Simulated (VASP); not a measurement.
All values below come from PBE GGA, VASP's PBE PAW potentials (set 64) (plane waves; VASP).

A VASP calculation is set up with these files.

INCAR:
```
SYSTEM = KF
PREC = Accurate; ENCUT = 600; LREAL = .FALSE.
LASPH = .TRUE.
EDIFF = 1E-7; NELM = 100; ALGO = Normal
ISMEAR = 0; SIGMA = 0.05
GGA = PE
IBRION = 2; NSW = 30; ISIF = 2
EDIFFG = -0.01
LWAVE = .FALSE.; LCHARG = .FALSE.
```

**KPOINTS**
```
Automatic mesh
0
G
  8 8 8
0 0 0
```

POSCAR:
```
KF
1
   -0.0406546004     2.7103066905     2.7103066905
    2.6696520902     0.0000000000     2.6696520902
    2.7103066905     2.7103066905    -0.0406546004
K F
1 1
Direct
  0.0000000000   0.0000000000   0.0000000000
  0.5000000000   0.5000000000   0.5000000000
```

POTCAR, in this order: K_sv F (PBE.64 set). Program: vasp_std.

Problem. What does the run give for the energy per atom (σ→0), band gap (on the k-mesh)?

Solution. 
- energy per atom (σ→0) = -4150 meV/atom
- band gap (on the k-mesh) = 5.93 eV

**OSZICAR**
```
...
DAV:   8    -0.829716261780E+01    0.44097E-02   -0.57959E-02  2464   0.284E+00    0.210E-01
DAV:   9    -0.829890026181E+01   -0.17376E-02   -0.63876E-03  3208   0.665E-01    0.122E-01
DAV:  10    -0.829946654456E+01   -0.56628E-03   -0.89490E-04  2580   0.299E-01    0.607E-02
DAV:  11    -0.829960604617E+01   -0.13950E-03   -0.35929E-04  2480   0.155E-01    0.200E-02
DAV:  12    -0.829959807887E+01    0.79673E-05   -0.62238E-05  2948   0.666E-02    0.720E-03
DAV:  13    -0.829959761596E+01    0.46292E-06   -0.52273E-06  2516   0.230E-02    0.275E-03
DAV:  14    -0.829959766071E+01   -0.44755E-07   -0.46979E-07  2884   0.630E-03
   1 F= -.82995977E+01 E0= -.82995977E+01  d E =-.829960E+01
```

The compound is KF in the rock salt structure. This cell was strained or had an atom moved on purpose.
